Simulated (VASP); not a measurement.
# H8CO6 in VASP: notebook, part 2 of 2

VASP 6.6.1. The steps go on from the part before.

### 3 Molecular dynamics, PBE+D3(BJ)

The input, INCAR:

```
PREC     = Normal         # precision mode
ENCUT    = 440            # plane-wave cutoff, eV
EDIFF    = 1E-5           # SCF threshold, eV
ISMEAR   = -1             # smearing method
SIGMA    = 0.05           # smearing width, eV
LREAL    = F              # projectors in reciprocal space
LASPH    = T              # aspherical terms in the spheres
NELM     = 120            # most SCF steps
ALGO     = Normal         # electronic algorithm
ISIF     = 2              # what is computed and relaxed
LWAVE    = F              # write WAVECAR
LCHARG   = F              # write CHGCAR
GGA      = PE             # functional
IVDW     = 12             # dispersion correction
IBRION   = 0              # ionic algorithm
NSW      = 40             # ionic steps
POTIM    = 0.5            # step
TEBEG    = 1000.0       
TEEND    = 1000.0       
ISYM     = 0            
NELMIN   = 4            
RANDOM_SEED= 246030 0 0   
MDALGO   = 3            
LANGEVIN_GAMMA= 20 20 20     
GGA_COMPAT= F            
MAXMIX   = 40
```

The input, KPOINTS:

```
Automatic mesh
0
Gamma
  1 1 1
```

The input, POSCAR:

```
H8CO6
1.0
    6.2299620000      0.0000000000      0.0000000000
    0.0000000000      6.2299620000      0.0000000000
    0.0000000000      0.0000000000      6.2299620000
O H C
6 8 1
Direct
    0.5275607700      0.6951113700      0.3184895000
    0.0660508700      1.0716696100      0.6153741700
    0.6871050700      0.8555870600      0.6851988100
    0.2537407300      0.0113387900      0.2161440600
   -0.1845063200      0.4072103800      0.9269577000
    0.1773334700      0.4484045400      1.0233593000
    0.4546432100      0.5597338100      0.3437024600
    0.5916567700      0.7374773600      0.4595059500
    0.1813553800      1.0197973500      0.7067124000
    0.1271157500      1.0590177700      0.4681446800
    0.7034830500      0.7628188600      0.8092685100
    0.8284538800      0.9273314000      0.6639491800
    0.3409869900      0.1258784400      0.1574363900
    0.3565640100     -0.1088086500      0.2454219200
   -0.0035167200      0.4255545200      0.9748160800
```

Potentials or basis: VASP PAW PBE potentials, release 64 (O, H, C).

Launch:

```console
cat potpaw_PBE.64/O/POTCAR potpaw_PBE.64/H/POTCAR potpaw_PBE.64/C/POTCAR > POTCAR
mpirun -np 1 vasp_gam > vasp.out
```

OUTCAR:

```text
PREC = Normal
   ENCUT = 440
   EDIFF = 1E-5
   ISMEAR = -1
   LREAL = F
   LASPH = T
   NELM = 120
   ISIF = 2
   GGA = PE
   IVDW = 12
   IBRION = 0
   NSW = 40
   POTIM = 0.5
   TEBEG = 1000.0
   ISYM = 0
   NELMIN = 4
 IVDW          = 12

 ion  position               nearest neighbor table
   1  0.528  0.695  0.318-   7 0.97   8 1.00
   2  0.066  0.072  0.615-   9 0.97  10 1.00
   3  0.687  0.856  0.685-  11 0.97  12 1.00
   4  0.254  0.011  0.216-  13 0.97  14 1.00
   5  0.815  0.407  0.927-  15 1.17
   6  0.177  0.448  0.023-  15 1.18
   7  0.455  0.560  0.344-   1 0.97
   8  0.592  0.737  0.460-   1 1.00
   9  0.181  0.020  0.707-   2 0.97
  10  0.127  0.059  0.468-   2 1.00
  11  0.703  0.763  0.809-   3 0.97
  12  0.828  0.927  0.664-   3 1.00
  13  0.341  0.126  0.157-   4 0.97
[... 336 lines left out ...]

[... ionic steps 4 to 37 ...]

--------------------------------------- Ionic step       38  -------------------------------------------

 number of electron      47.9999973 magnetization

------------------------ aborting loop because EDIFF is reached ----------------------------------------
[... 121 lines left out ...]
--------------------------------------- Ionic step       40  -------------------------------------------

 number of electron      47.9999983 magnetization

 Free energy of the ion-electron system (eV)
  ---------------------------------------------------
  ext. energy  EPLUGINS =         0.00000000
  ---------------------------------------------------
  free energy    TOTEN  =       -80.64380212 eV

  energy without entropy =      -80.64380212  energy(sigma->0) =      -80.64380212

 E-fermi :  -2.8814     XC(G=0):  -5.6489

 val. band max:       -4.1718818517   @ k =   0.0000   0.0000   0.0000
 cond. band min:       0.0075723773   @ k =   0.0000   0.0000   0.0000
 fundamental gap:      4.1794542290
 Fermi energy:        -2.8814461897

 k-point     1 :       0.0000    0.0000    0.0000
  band No.  band energies     occupation
      1     -26.8921      2.00000
      2     -25.3954      2.00000
      3     -22.9006      2.00000
      4     -22.6805      2.00000
      5     -22.3348      2.00000
      6     -21.5751      2.00000
[... 76 lines left out ...]
  ENERGY OF THE ELECTRON-ION-THERMOSTAT SYSTEM (eV)
  ---------------------------------------------------
% ion-electron   TOTEN  =       -81.034885  see above
  kinetic energy EKIN   =         1.192945
  kin. lattice  EKIN_LAT=         0.000000  (temperature  615.27 K)
  nose potential ES     =         0.000000
  nose kinetic   EPS    =         0.000000
  ---------------------------------------------------
  total energy   ETOTAL =       -79.841940 eV
```

It took 2.1 min on 1 thread of Intel Xeon Platinum 8488C (Sapphire Rapids), shared host; peak memory 0.2 GiB.

Results:

```yaml
Dispersion_energy_per_atom: -0.026 eV
```

The path:
| step | potential energy change (eV) | largest force (eV/Å) | pressure (GPa) | volume (Å³) | temperature (K) |
| --- | --- | --- | --- | --- | --- |
| 1 | 0.0000 | 0.2444 | -1.07 | 241.80 | 995 |
| 2 | 0.0485 | 1.2947 | -0.67 | 241.80 | 945 |
| 3 | 0.1571 | 2.3533 | -0.42 | 241.80 | 844 |
| 4 | 0.2754 | 3.1025 | -0.21 | 241.80 | 769 |
| 5 | 0.3679 | 3.2814 | -0.19 | 241.80 | 701 |
| 6 | 0.4196 | 3.1980 | -0.43 | 241.80 | 655 |
| 7 | 0.4366 | 3.3036 | -0.82 | 241.80 | 686 |
| 8 | 0.4394 | 3.2156 | -1.28 | 241.80 | 724 |
| 9 | 0.4547 | 2.8920 | -1.65 | 241.80 | 679 |
| 10 | 0.4834 | 2.3869 | -1.86 | 241.80 | 635 |
| 11 | 0.5310 | 2.2205 | -2.05 | 241.80 | 609 |
| 12 | 0.5737 | 2.1768 | -2.18 | 241.80 | 588 |
| 13 | 0.6120 | 2.5466 | -2.17 | 241.80 | 579 |
| 14 | 0.6314 | 3.2419 | -2.07 | 241.80 | 586 |
| 15 | 0.6222 | 3.5264 | -1.99 | 241.80 | 604 |
| 16 | 0.5957 | 3.4739 | -1.94 | 241.80 | 620 |
| 17 | 0.5461 | 2.8996 | -1.86 | 241.80 | 677 |
| 18 | 0.4852 | 2.3411 | -1.78 | 241.80 | 747 |
| 19 | 0.4358 | 2.8078 | -1.75 | 241.80 | 807 |
| 20 | 0.4209 | 3.2559 | -1.62 | 241.80 | 808 |
| 21 | 0.4313 | 3.5178 | -1.48 | 241.80 | 759 |
| 22 | 0.4622 | 3.6704 | -1.32 | 241.80 | 700 |
| 23 | 0.4937 | 3.6337 | -1.12 | 241.80 | 702 |
| 24 | 0.5347 | 3.3388 | -1.03 | 241.80 | 729 |
| 25 | 0.5882 | 3.0093 | -0.96 | 241.80 | 717 |
| 26 | 0.6402 | 2.6584 | -0.96 | 241.80 | 681 |
| 27 | 0.6830 | 2.5544 | -0.97 | 241.80 | 663 |
| 28 | 0.7218 | 2.5191 | -1.08 | 241.80 | 640 |
| 29 | 0.7369 | 2.8254 | -1.13 | 241.80 | 625 |
| 30 | 0.7602 | 3.3032 | -1.13 | 241.80 | 632 |
| 31 | 0.7980 | 3.8380 | -1.14 | 241.80 | 618 |
| 32 | 0.8474 | 4.2939 | -1.14 | 241.80 | 597 |
| 33 | 0.9014 | 4.6055 | -1.18 | 241.80 | 553 |
| 34 | 0.9128 | 4.3857 | -1.23 | 241.80 | 511 |
| 35 | 0.9300 | 4.3181 | -1.34 | 241.80 | 511 |
| 36 | 0.9332 | 4.7464 | -1.36 | 241.80 | 519 |
| 37 | 0.9150 | 5.0701 | -1.49 | 241.80 | 507 |
| 38 | 0.8664 | 5.0357 | -1.66 | 241.80 | 536 |
| 39 | 0.7941 | 4.9753 | -1.89 | 241.80 | 586 |
| 40 | 0.7258 | 4.8227 | -2.05 | 241.80 | 615 |

Caveat: the k points lie up to 1.01 Å⁻¹ apart, too coarse for converged energies, forces and pressures; the cutoff is under 1.25 times the usual one of these potentials, so pressure, stress and relaxed cells hold a basis-set (Pulay) error.

### 4 Molecular dynamics, PBE+D3(BJ)

The input, INCAR:

```
ALGO = Normal ; EDIFF = 1E-5
ENCUT = 440 ; GGA = PE
GGA_COMPAT = False ; IBRION = 0
ISIF = 2 ; ISMEAR = -1
ISYM = 0 ; IVDW = 12
LANGEVIN_GAMMA = 1000 1000 1000 ; LASPH = True
LCHARG = False ; LREAL = False
LWAVE = False ; MAXMIX = 40
MDALGO = 3 ; NELM = 120
NELMIN = 4 ; NSW = 40
POTIM = 0.5 ; PREC = Normal
RANDOM_SEED = 900664 0 0 ; SIGMA = 0.05
TEBEG = 1000.0 ; TEEND = 1000.0
```

The input, KPOINTS:

```
k-points
0
Gamma
  1 1 1
```

The input, POSCAR:

```
H8CO6
1.0
    6.2299620000      0.0000000000      0.0000000000
    0.0000000000      6.2299620000      0.0000000000
    0.0000000000      0.0000000000      6.2299620000
O H C
6 8 1
Direct
    0.4017622300      0.6757338200      0.4095216300
    0.0363843000      1.2280532500      0.5793266600
    0.7408674800      0.7691840000      0.6718013500
    0.2589545400      0.0751821000      0.2000655300
   -0.2207646600      0.3506452900      0.9538659600
    0.1265945100      0.4948441800      1.0274575800
    0.3999589700      0.5273250900      0.3520019100
    0.3872887200      0.7877160900      0.2995671700
    0.0965376700      1.3509680000      0.5059194500
   -0.0904630700      1.2974036800      0.6079511600
    0.5919818300      0.7566656300      0.6465571000
    0.7766010600      0.9193151400      0.6996182600
    0.2982211700      0.0427383600      0.0596605300
    0.1423414300     -0.0147042800      0.2153288500
   -0.0384670500      0.4087240200      1.0089654900
```

Launch:

```console
cat potpaw_PBE.64/O/POTCAR potpaw_PBE.64/H/POTCAR potpaw_PBE.64/C/POTCAR > POTCAR
mpirun -np 1 vasp_gam > vasp.out
```

Run time: 2.4 min. Hardware: 1 thread of Intel Xeon Platinum 8488C (Sapphire Rapids), shared host; peak memory 0.21 GiB.

It converged, with:

```
Dispersion energy per atom : -0.026 eV
```

The path:
| step | potential energy change (eV) | largest force (eV/Å) | pressure (GPa) | volume (Å³) | temperature (K) |
| --- | --- | --- | --- | --- | --- |
| 1 | 0.0000 | 5.6272 | -0.06 | 241.80 | 763 |
| 2 | -0.0756 | 6.2355 | -0.83 | 241.80 | 802 |
| 3 | -0.1092 | 7.1239 | -1.50 | 241.80 | 675 |
| 4 | -0.1157 | 7.6005 | -2.07 | 241.80 | 767 |
| 5 | -0.0938 | 7.4284 | -2.66 | 241.80 | 984 |
| 6 | -0.0647 | 7.2088 | -2.68 | 241.80 | 770 |
| 7 | -0.1570 | 5.4166 | -3.03 | 241.80 | 658 |
| 8 | -0.1082 | 4.7920 | -3.66 | 241.80 | 664 |
| 9 | -0.1082 | 3.7744 | -3.80 | 241.80 | 580 |
| 10 | -0.0286 | 4.1944 | -4.02 | 241.80 | 680 |
| 11 | 0.0253 | 4.0406 | -3.90 | 241.80 | 433 |
| 12 | 0.0265 | 3.7333 | -3.77 | 241.80 | 456 |
| 13 | 0.0349 | 3.6078 | -3.85 | 241.80 | 632 |
| 14 | 0.1049 | 3.8631 | -3.68 | 241.80 | 821 |
| 15 | -0.0178 | 3.4070 | -3.28 | 241.80 | 789 |
| 16 | -0.0956 | 3.4788 | -2.98 | 241.80 | 869 |
| 17 | -0.0729 | 4.9058 | -2.49 | 241.80 | 954 |
| 18 | 0.0134 | 6.7242 | -2.16 | 241.80 | 820 |
| 19 | -0.0360 | 5.1939 | -2.56 | 241.80 | 768 |
| 20 | -0.0907 | 4.2539 | -3.34 | 241.80 | 668 |
| 21 | -0.1059 | 4.3708 | -3.40 | 241.80 | 667 |
| 22 | -0.0971 | 4.9891 | -3.43 | 241.80 | 727 |
| 23 | -0.0656 | 6.8998 | -3.18 | 241.80 | 775 |
| 24 | -0.1067 | 7.6072 | -2.44 | 241.80 | 846 |
| 25 | -0.1673 | 6.9738 | -2.09 | 241.80 | 768 |
| 26 | -0.0460 | 6.9992 | -1.80 | 241.80 | 691 |
| 27 | -0.0461 | 6.9073 | -1.33 | 241.80 | 746 |
| 28 | -0.1207 | 5.0778 | -0.91 | 241.80 | 763 |
| 29 | -0.2802 | 3.8974 | -0.66 | 241.80 | 1041 |
| 30 | -0.3293 | 3.6451 | -0.52 | 241.80 | 1176 |
| 31 | -0.2630 | 3.7692 | 0.40 | 241.80 | 790 |
| 32 | -0.1832 | 4.2041 | 0.58 | 241.80 | 554 |
| 33 | -0.1914 | 5.4355 | 0.81 | 241.80 | 665 |
| 34 | -0.1206 | 5.4345 | 1.02 | 241.80 | 821 |
| 35 | -0.0705 | 4.9183 | 1.57 | 241.80 | 701 |
| 36 | -0.0710 | 5.2906 | 1.83 | 241.80 | 625 |
| 37 | -0.0759 | 5.4303 | 2.22 | 241.80 | 685 |
| 38 | -0.1031 | 6.1882 | 2.41 | 241.80 | 945 |
| 39 | -0.2561 | 5.2930 | 1.87 | 241.80 | 800 |
| 40 | -0.4028 | 3.5917 | 1.16 | 241.80 | 722 |

Caveat: the k points lie up to 1.01 Å⁻¹ apart, too coarse for converged energies, forces and pressures; the cutoff is under 1.25 times the usual one of these potentials, so pressure, stress and relaxed cells hold a basis-set (Pulay) error.
